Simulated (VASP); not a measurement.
# Ge16As9 in VASP: a series of runs

Ge16As9 is run at these levels: PBE; tasks: single point.

Program: VASP 6.6.1. These are calculated values, not measurements. Logs are shortened: lines on timing, memory, paths and dates and some standing lists are left out, and cuts for length are marked.

### 1 The cell of the first run

The cell holds a disordered packing, 25 atoms: a = 8.697 Å, b = 8.349 Å, c = 8.761 Å, α = 86.87°, β = 83.70°, γ = 85.92°.

### 2 Single point, PBE

Input file INCAR:

```
PREC = Accurate
ENCUT = 520
EDIFF = 1E-6
ISMEAR = -1
SIGMA = 0.1034
LREAL = Auto
LASPH = True
NELM = 100
ALGO = Normal
ISIF = 2
LWAVE = False
LCHARG = False
GGA = PE
NBANDS = 152
ISYM = 0
```

Input file KPOINTS:

```
Automatic mesh
0
Gamma
  1 1 1
  0.25 0.25 0.25
```

Input file POSCAR:

```
Ge16As9
1.0
    8.6788480000      0.2968720000      0.4756920000
    0.2968720000      8.3401970000      0.2257440000
    0.4756920000      0.2257440000      8.7456150000
Ge As
16 9
Direct
    0.6311049373      0.9397100942      0.5471388250
    0.5949344665      0.5599963684      0.6360017693
    0.2394550169      0.3661575452      0.7607619699
    0.7461098319      0.8794634565      0.2567882217
    0.8934339740      0.1206456771      0.1749094339
    0.0263022684      0.7049135631      0.3841635167
    0.6675653707      0.0566395478      0.0240384988
    0.7961837233      0.5610252214      0.3258490906
    0.4367019054      0.2664442108      0.5391781156
    0.9524808967      0.4418794485      0.1131035179
    0.7897991373      0.4295847640      0.8956481260
    0.6124874350      0.6547498157      0.0325730992
    0.2586532879      0.0418307624      0.2889391605
    0.7486453508      0.2335526756      0.6856254569
    0.9146814256      0.7668593012      0.9117409670
    0.4410874754      0.7482185539      0.4536038195
    0.5883575769      0.4152002372      0.2325658110
    0.2171756157      0.4412887286      0.2983455154
    0.9970877762      0.1109348359      0.4713665589
    0.0844417557      0.8440156188      0.6605140142
    0.3313904061      0.0030353908      0.6097956534
    0.1333080657      0.6846420421      0.0261272176
    0.9703454697      0.4541471081      0.6291562615
    0.3493016911      0.2882444696      0.0869323107
    0.3604720032      0.6697623430      0.8131071996
```

Potentials or basis: VASP PAW PBE potentials, release 64 (Ge_d, As).

Started as:

```
> cat potpaw_PBE.64/Ge_d/POTCAR potpaw_PBE.64/As/POTCAR > POTCAR
> mpirun -np 1 vasp_std > vasp.out
```

OUTCAR:

```text
PREC = Accurate
   ENCUT = 520
   EDIFF = 1E-6
   ISMEAR = -1
   LREAL = Auto
   LASPH = True
   NELM = 100
   ISIF = 2
   GGA = PE
   ISYM = 0

 ion  position               nearest neighbor table
   1  0.631  0.940  0.547-  16 2.60  21 2.63   4 2.69
   2  0.595  0.560  0.636-  25 2.57  16 2.59
   3  0.239  0.366  0.761-   9 2.58  23 2.76  25 2.89
   4  0.746  0.879  0.257-   5 2.49   7 2.58   1 2.69   8 2.71
   5  0.893  0.121  0.175-   4 2.49   7 2.59  10 2.78  19 2.84
   6  0.026  0.705  0.384-   8 2.52  18 2.75  20 2.85
   7  0.668  0.057  0.024-   4 2.58   5 2.59
   8  0.796  0.561  0.326-  10 2.40  17 2.48   6 2.52   4 2.71
   9  0.437  0.266  0.539-  21 2.46   3 2.58
  10  0.952  0.442  0.113-   8 2.40  11 2.51  22 2.68   5 2.78
  11  0.790  0.430  0.896-  10 2.51  14 2.60  12 2.60  23 2.67
  12  0.612  0.655  0.033-  17 2.59  11 2.60
  13  0.259  0.042  0.289-  19 2.68  24 2.74
  14  0.749  0.234  0.686-  11 2.60  23 2.75  19 2.87
  15  0.915  0.767  0.912-  22 2.29  20 2.59
  16  0.441  0.748  0.454-   2 2.59   1 2.60  21 2.66
  17  0.588  0.415  0.233-   8 2.48  12 2.59  24 2.85
  18  0.217  0.441  0.298-  24 2.44   6 2.75
  19  0.997  0.111  0.471-  13 2.68  20 2.81   5 2.84  14 2.87
  20  0.084  0.844  0.661-  21 2.59  15 2.59  19 2.81   6 2.85
  21  0.331  0.003  0.610-   9 2.46  20 2.59   1 2.63  16 2.66
  22  0.133  0.685  0.026-  15 2.29  25 2.57  10 2.68
  23  0.970  0.454  0.629-  11 2.67  14 2.75   3 2.76
  24  0.349  0.288  0.087-  18 2.44  13 2.74  17 2.85
  25  0.360  0.670  0.813-  22 2.57   2 2.57   3 2.89

IMPORTANT INFORMATION: All symmetrisations will be switched off!
NOSYMM: (Re-)initialisation of all symmetry stuff for point group C_1.

----------------------------------------------------------------------------------------

                                     Primitive cell

  volume of cell :     630.0000

  direct lattice vectors                    reciprocal lattice vectors
     8.678848000  0.296872000  0.475692000     0.115697138 -0.003950704 -0.006191029
     0.296872000  8.340197000  0.225744000    -0.003950704  0.120119978 -0.002885680
     0.475692000  0.225744000  8.745615000    -0.006191029 -0.002885680  0.114754245

  length of vectors
     8.696943053  8.348531568  8.761451076     0.115929999  0.120219567  0.114957352

  position of ions in fractional coordinates (direct lattice)
     0.631104937  0.939710094  0.547138825
     0.594934466  0.559996368  0.636001769
     0.239455017  0.366157545  0.760761970
     0.746109832  0.879463456  0.256788222
     0.893433974  0.120645677  0.174909434
     0.026302268  0.704913563  0.384163517
[... 17 lines left out ...]
     0.349301691  0.288244470  0.086932311
     0.360472003  0.669762343  0.813107200

  ion indices of the primitive-cell ions
   primitive index   ion index
                 1           1
                 2           2
                 3           3
                 4           4
                 5           5
                 6           6
[... 17 lines left out ...]
                24          24
                25          25

----------------------------------------------------------------------------------------

 KPOINTS: Automatic mesh

Automatic generation of k-mesh.
 Grid dimensions read from file:
 generate k-points for:    1    1    1

 Generating k-lattice:

  Cartesian coordinates                     Fractional coordinates (reciprocal lattice)
     0.115697138 -0.003950704 -0.006191029     1.000000000 -0.000000000  0.000000000
    -0.003950704  0.120119978 -0.002885680     0.000000000  1.000000000  0.000000000
    -0.006191029 -0.002885680  0.114754245    -0.000000000 -0.000000000  1.000000000

  Length of vectors
     0.115929999  0.120219567  0.114957352

  Shift w.r.t. Gamma in fractional coordinates (k-lattice)
     0.250000000  0.250000000  0.250000000

 Subroutine IBZKPT returns following result:
 ===========================================

 Found      1 irreducible k-points:

 Following reciprocal coordinates:
            Coordinates               Weight
  0.250000  0.250000  0.250000      2.000000
   k-points           NKPTS =      1   k-points in BZ     NKDIM =      1   number of bands    NBANDS=    152
   number of dos      NEDOS =    301   number of ions     NIONS =     25
   total plane-waves  NPLWV = 313600
   dimension x,y,z NGX =    70 NGY =   64 NGZ =   70
   dimension x,y,z NGXF=   140 NGYF=  128 NGZF=  140
   ions per type =              16   9
   NGX,Y,Z   is equivalent  to a cutoff of  13.38, 12.74, 13.28 a.u.
   NGXF,Y,Z  is equivalent  to a cutoff of  26.76, 25.49, 26.56 a.u.
 SYSTEM =  unknown system
   PREC   = accura    normal or accurate (medium, high low for compatibility)
   ISTART =      0    job   : 0-new  1-cont  2-samecut
   ICHARG =      2    charge: 1-file 2-atom 10-const
   ISPIN  =      1    spin polarized calculation?
   LNONCOLLINEAR =      F non collinear calculations
   LSORBIT =      F    spin-orbit coupling
   LASPH  =      T    aspherical Exc in radial PAW
   ENCUT  =  520.0 eV  38.22 Ry    6.18 a.u.  16.17 15.52 16.29*2*pi/ulx,y,z
   NELM   =    100;   NELMIN=  2; NELMDL= -5     # of ELM steps
   EDIFF  = 0.1E-05   stopping-criterion for ELM
   LREAL  =      T    real-space projection
   EDIFFG = 0.1E-04   stopping-criterion for IOM
   NSW    =      0    number of steps for IOM
   IBRION =     -1    ionic relax: 0-MD 1-quasi-New 2-CG
   NFREE  =      0    steps in history (QN), initial steepest desc. (CG)
   ISIF   =      2    stress and relaxation
   ISYM   =      0    0-nonsym 1-usesym 2-fastsym
   POTIM  = 0.5000    time-step for ionic-motion
   TEBEG  =    0.0;   TEEND  =   0.0 temperature during run
   PSTRESS=    0.0 pullay stress
   NELECT =     269.0000    total number of electrons
   NUPDOWN=      -1.0000    fix difference up-down
   EMIN   =  10.00;   EMAX   =-10.00  energy-range for DOS
   EFERMI =   0.00;   METHOD = LEGACY
   ISMEAR =    -1;   SIGMA  =   0.10  broadening in eV -4-tet -1-fermi 0-gaus
   EFERMI_NEDOS =   21; number of points for ismear=-14 and -15
   IALGO  =     38    algorithm
   IMIX   =      4    mixing-type and parameters
     AMIX     =   0.40;   BMIX     =  1.00
     AMIX_MAG =   1.60;   BMIX_MAG =  1.00
  volume/ion in A,a.u.               =      25.20       170.06
  Fermi-wavevector in a.u.,A,eV,Ry     =   1.232761  2.329580 20.676757  1.519699
  Thomas-Fermi vector in A             =   2.367518
   LORBIT       =      0    0 simple, 1 ext, 2 COOP (PROOUT), +10 PAW based schemes
   GGA     = PE    functional components
   LHFCALC =     F    Hartree Fock is set to
   AEXX    =    0.0000 exact exchange contribution
   IVDW    =     0    specifies the selected vdW correction
   LEPSILON=     F    determine dielectric tensor
   LRPA    =     F    only Hartree local field effects (RPA)
 non-spin polarized calculation
  energy-cutoff  :      520.00
  volume of cell :      630.00
 maximum number of plane-waves:     16949
 NGX is ok and might be reduce to    64
   NGX = 33   NGY = 31   NGZ = 33

 number of electron     269.0000017 magnetization

 Free energy of the ion-electron system (eV)
  ---------------------------------------------------
  ext. energy  EPLUGINS =         0.00000000
  ---------------------------------------------------
  free energy    TOTEN  =      -101.79015926 eV

  energy without entropy =     -101.31594456  energy(sigma->0) =     -101.55305191

 E-fermi :   3.8595     XC(G=0):  -9.4397

 val. band max:        3.7900693018   @ k =   0.2500   0.2500   0.2500
 cond. band min:       4.0026207948   @ k =   0.2500   0.2500   0.2500
 fundamental gap:      0.2125514930
 Fermi energy:         3.8595467985

 k-point     1 :       0.2500    0.2500    0.2500
  band No.  band energies     occupation
      1     -21.0967      2.00000
      2     -21.0910      2.00000
      3     -21.0680      2.00000
      4     -21.0448      2.00000
      5     -21.0371      2.00000
      6     -20.9784      2.00000
[... 138 lines left out ...]
    145       5.3073      0.00000
    146       5.3658      0.00000
 [bands above 146 left out]

------------------------ aborting loop because EDIFF is reached ----------------------------------------

  FORCE on cell =-STRESS in cart. coord.  units (eV):
  Direction    XX          YY          ZZ          XY          YZ          ZX
  --------------------------------------------------------------------------------------
  -------------------------------------------------------------------------------------
  Total        4.8466711     -3.9465442     -3.7391716     -0.7563398     -3.4214194     -5.6332935
  in kB       12.3257573    -10.0366098     -9.5092323     -1.9234771     -8.7011445    -14.3262472
  external PRESSURE =      -2.4066949 kB  Pullay stress =       0.0000000 kB

 VOLUME and BASIS-vectors are now :
 -----------------------------------------------------------------------------
  energy-cutoff  :      520.00
  volume of cell :      630.00
      direct lattice vectors                 reciprocal lattice vectors
     8.678848000  0.296872000  0.475692000     0.115697138 -0.003950704 -0.006191029
     0.296872000  8.340197000  0.225744000    -0.003950704  0.120119978 -0.002885680
     0.475692000  0.225744000  8.745615000    -0.006191029 -0.002885680  0.114754245

 POSITION                                       TOTAL-FORCE (eV/Angst)
 -----------------------------------------------------------------------------------
      6.01651      8.14824      5.29741         0.388510     -0.284950      0.153123
      5.63213      4.99067      5.97165         0.293660     -0.355225      0.082674
      2.54878      3.29665      6.84990         0.178138      0.745279      0.337875
      6.85861      7.61437      2.79922        -0.259692     -0.564601      0.676727
      7.87300      1.31093      1.98193         0.719726      0.699891      0.172669
      0.62029      5.97365      3.53139         0.436306      0.236015      0.140612
[... 17 lines left out ...]
      3.15846      2.52734      0.99151        -0.061743     -0.306824     -0.019482
      3.71410      5.87652      7.43379        -0.988715     -0.121671     -0.252417
 -----------------------------------------------------------------------------------
    total drift:                               -0.005853      0.002551     -0.008729

  FREE ENERGIE OF THE ION-ELECTRON SYSTEM (eV)
  ---------------------------------------------------
  free  energy   TOTEN  =      -101.7901592630 eV

  energy  without entropy=     -101.3159445611  energy(sigma->0) =     -101.55305191
```

It took 4.9 min on 1 thread of Intel Xeon Platinum 8259CL at 2.50GHz (Skylake/Cascade Lake), shared host; peak memory 0.64 GiB.

Results:

* Free energy: -101.7902 eV
* Pressure: -0.2 GPa
* Largest force: 2.124 eV/Å
* Band gap on the k mesh: zero (an odd number of electrons rules out a gap without spin polarisation)

Forces in eV/Å, atoms in the order of the input:
```
Ge   0.389 -0.285  0.153
Ge   0.294 -0.355  0.083
Ge   0.178  0.745  0.338
Ge  -0.260 -0.565  0.677
Ge   0.720  0.700  0.173
Ge   0.436  0.236  0.141
Ge  -0.249  0.398 -0.314
Ge  -0.325  0.417  0.720
Ge   0.364  0.727 -0.467
Ge   1.332 -0.275  0.013
Ge  -0.112 -0.031 -0.472
Ge  -0.447  0.044 -0.261
Ge  -0.245  0.182  0.589
Ge  -0.334  0.079 -0.167
Ge  -1.511  0.828 -0.923
Ge  -0.177  0.164 -0.505
As  -0.785 -0.727 -0.181
As   0.055 -0.666 -0.241
As   0.382 -0.064 -0.210
As  -0.369  0.337 -0.384
As  -0.223 -0.380 -0.265
As   1.673 -0.611  1.157
As   0.268 -0.469  0.618
As  -0.062 -0.307 -0.019
As  -0.989 -0.122 -0.252
```

Stress tensor (GPa, compression positive):
```
 1.23 -0.19 -1.43
-0.19 -1.00 -0.87
-1.43 -0.87 -0.95
```

Caveat: the k points lie up to 0.76 Å⁻¹ apart, too coarse for converged energies and pressures of a metal; the atoms stand as in a frame of molecular dynamics.

### 3 Single point, PBE

Input file INCAR:

```
ALGO = Normal
EDIFF = 1E-7
ENCUT = 520
GGA = PE
ISIF = 2
ISMEAR = -1
ISYM = 0
LASPH = T
LCHARG = F
LREAL = Auto
LWAVE = F
NBANDS = 152
NELM = 60
PREC = Accurate
SIGMA = 0.1034
```

KPOINTS is that of step 2.

Input file POSCAR:

```
Ge16As9
1.0
    8.6788480000      0.2968720000      0.4756920000
    0.2968720000      8.3401970000      0.2257440000
    0.4756920000      0.2257440000      8.7456150000
Ge As
16 9
Direct
    0.6434660655      0.9123486632      0.5673167757
    0.5668238354      0.5689944621      0.6368628564
    0.2344388482      0.3573526164      0.7524782541
    0.7542121138      0.8668387575      0.2868317074
    0.8863399418      0.1382371385      0.1750368586
    0.0225268828      0.7026792457      0.3816183903
    0.6753067136      0.0491959378      0.0364285772
    0.7947509887      0.5704823761      0.3201603706
    0.4249591667      0.2661347268      0.5316928548
    0.9644866825      0.4384383471      0.1137072207
    0.7684048266      0.4358187101      0.8999540355
    0.5961320542      0.6737030467      0.0187998592
    0.2352285020      0.0684047808      0.2885609205
    0.7166353531      0.2440556515      0.6672771665
    0.8973853237      0.7937599827      0.9099103296
    0.4316387701      0.7754385017      0.4465131727
    0.5811747067      0.4171050117      0.2368281576
    0.2159426275      0.4373272994      0.2888708005
    1.0002023665      0.1122069867      0.4746108400
    0.0668125573      0.8551608786      0.6407037542
    0.3454764999     -0.0085346640      0.6177372594
    0.1351684169      0.6826535402      0.0345226179
    0.9723844711      0.4861130677      0.6482632014
    0.3391929389      0.2749294946      0.0764847239
    0.3614636866      0.7119510256      0.8124191316
```

Potentials or basis: VASP PAW PBE potentials, release 64 (Ge_d, As).

Started as:

```
> cat potpaw_PBE.64/Ge_d/POTCAR potpaw_PBE.64/As/POTCAR > POTCAR
> mpirun -np 1 vasp_std > vasp.out
```

Run time: 6.1 min. Hardware: 1 thread of Intel Xeon Platinum 8259CL at 2.50GHz (Skylake/Cascade Lake), shared host; peak memory 0.64 GiB.

The run converged. Its results:

- Free energy: -102.4131 eV
- Pressure: -0.7 GPa
- Largest force: 1.460 eV/Å
- Band gap on the k mesh: zero (an odd number of electrons rules out a gap without spin polarisation)

Forces in eV/Å, atoms in the order of the input:
```
Ge   0.581 -0.021  0.505
Ge   0.340 -0.292  0.083
Ge  -0.168  0.808  0.540
Ge  -0.363  0.877 -0.080
Ge   0.690  0.156  0.465
Ge   0.717  0.396  0.350
Ge  -0.256 -0.210 -0.054
Ge  -0.795 -0.970 -0.248
Ge   0.372  0.457 -0.622
Ge   0.516  0.081  0.015
Ge   0.215 -0.077 -0.408
Ge  -0.224 -0.221  0.063
Ge   0.512 -0.202 -0.119
Ge   0.021  0.229 -0.172
Ge  -0.121  0.229 -0.261
Ge   0.114 -0.527 -1.356
As  -0.392 -0.126 -0.195
As   0.182 -0.625 -0.411
As  -0.426  0.397  0.236
As  -0.430  0.313 -0.040
As  -0.540  0.124  0.982
As   0.315 -0.069 -0.136
As   0.118 -0.793  0.486
As  -0.279 -0.193 -0.259
As  -0.700  0.258  0.634
```

Stress tensor (GPa, compression positive):
```
-0.58 -0.93 -1.41
-0.93 -0.21  0.05
-1.41  0.05 -1.22
```

Levels at points of the mesh, in eV from the Fermi level:
| k point | band 130 | band 131 | band 132 | band 133 | band 134 | band 135 | band 136 | band 137 | band 138 | band 139 |
| --- | --- | --- | --- | --- | --- | --- | --- | --- | --- | --- |
| (0.25, 0.25, 0.25) | -0.88 | -0.63 | -0.45 | -0.39 | -0.22 | 0.04 | 0.14 | 0.39 | 0.55 | 0.58 |

Caveat: the k points lie up to 0.76 Å⁻¹ apart, too coarse for converged energies and pressures of a metal; the atoms stand as in a frame of molecular dynamics.

### 4 Single point, PBE

Input file INCAR:

```
SYSTEM = Ge16As9
PREC = Accurate
ENCUT = 520
EDIFF = 1E-7
ISMEAR = -1
SIGMA = 0.1034
LREAL = Auto
LASPH = .True.
NELM = 80
ALGO = Normal
ISIF = 2
LWAVE = .False.
LCHARG = .False.
GGA = PE
ISYM = 0
NBANDS = 152
```

KPOINTS is that of step 3.

Input file POSCAR:

```
Ge16As9
1.0
    8.6788480000      0.2968720000      0.4756920000
    0.2968720000      8.3401970000      0.2257440000
    0.4756920000      0.2257440000      8.7456150000
Ge As
16 9
Direct
    0.6610017410      0.8763114047      0.5811996890
    0.5381882066      0.5468822695      0.6429545303
    0.2262084736      0.3851373825      0.7555257104
    0.7473024549      0.8830801458      0.2931304609
    0.8942550755      0.1577044616      0.1773355194
    0.0271213871      0.7007655322      0.3652404043
    0.6757960010      0.0398964428      0.0346759909
    0.7928747058      0.5717256694      0.2929113854
    0.4289517144      0.2729147587      0.5318431273
    0.9756583145      0.4334619874      0.1163884646
    0.7591366976      0.4406120335      0.9083537548
    0.5681667623      0.6734808663      0.0105034754
    0.2154379585      0.1076604645      0.2750904519
    0.7084672738      0.2556797272      0.6664124388
    0.8897572181      0.8237734642      0.9037361801
    0.4257845407      0.7773225241      0.4274244641
    0.5783945560      0.4104110905      0.2338866387
    0.2229808447      0.4402634562      0.2788258987
    0.9897882499      0.1312392845      0.4795391938
    0.0591073379      0.8481674578      0.6384577183
    0.3477578216     -0.0150501384      0.6299195499
    0.1387619056      0.6727372842      0.0488207709
    0.9684508152      0.5076997648      0.6556232488
    0.3346155013      0.2640442724      0.0753188510
    0.3740292620      0.7157659906      0.8207474711
```

Started as:

```
> cat potpaw_PBE.64/Ge_d/POTCAR potpaw_PBE.64/As/POTCAR > POTCAR
> mpirun -np 1 vasp_std > vasp.out
```

It took 5.3 min on 1 thread of Intel Xeon Platinum 8259CL at 2.50GHz (Skylake/Cascade Lake), shared host; peak memory 0.64 GiB.

It converged, with:

| Property | Result |
| --- | --- |
| Free energy | -102.2640 eV |
| Pressure | -0.6 GPa |
| Largest force | 1.927 eV/Å |
| Band gap on the k mesh | zero (an odd number of electrons rules out a gap without spin polarisation) |

Forces in eV/Å, atoms in the order of the input:
```
Ge  -0.408  0.165  0.170
Ge   0.469 -0.016 -0.562
Ge   0.204  0.374  0.130
Ge  -0.137 -0.064  0.029
Ge  -0.012 -0.598  0.378
Ge   0.017  0.395  0.330
Ge   0.261  0.020  0.249
Ge  -0.772  0.205  0.213
Ge  -0.026 -0.060 -0.281
Ge   0.532  0.341 -0.596
Ge   0.174  0.106 -0.446
Ge   0.758 -0.267  0.692
Ge  -0.063 -1.630  1.026
Ge  -0.025  0.138 -0.085
Ge   0.155 -0.308  0.020
Ge   0.446  0.021 -0.422
As  -0.326 -0.071 -0.171
As   0.230 -0.305 -0.118
As  -0.311  0.118  0.332
As  -0.235  0.599 -0.003
As   0.095 -0.159  0.179
As  -0.290  0.453 -0.614
As   0.139 -0.529  0.254
As   0.408  0.582 -1.341
As  -1.284  0.486  0.637
```

Stress tensor (GPa, compression positive):
```
-1.34 -0.78 -1.63
-0.78  0.13  0.28
-1.63  0.28 -0.55
```

Levels at points of the mesh, in eV from the Fermi level:
| k point | band 131 | band 132 | band 133 | band 134 | band 135 | band 136 | band 137 | band 138 | band 139 | band 140 |
| --- | --- | --- | --- | --- | --- | --- | --- | --- | --- | --- |
| (0.25, 0.25, 0.25) | -0.62 | -0.48 | -0.36 | -0.14 | 0.00 | 0.14 | 0.34 | 0.58 | 0.63 | 0.69 |

Caveat: the k points lie up to 0.76 Å⁻¹ apart, too coarse for converged energies and pressures of a metal; the atoms stand as in a frame of molecular dynamics.

### 5 The runs side by side

| cell | gap on the mesh (eV) | pressure (GPa) | largest force (eV/Å) |
| --- | --- | --- | --- |
| as given, atomic positions A | none | -0.2 | 2.12 |
| as given, atomic positions B | none | -0.7 | 1.46 |
| as given, atomic positions C | none | -0.6 | 1.93 |

Alike in all rows: task single point; level PBE; potentials or basis VASP PAW PBE potentials, release 64 (Ge_d, As); no spin polarisation; k mesh 1 × 1 × 1, shifted; cutoff (eV) 520; smearing fermi-dirac 0.1034 eV.

Caveats: all runs use coarse meshes; the atoms stand as in a frame of molecular dynamics.

Absolute energies hang on the potentials; compare differences alone.
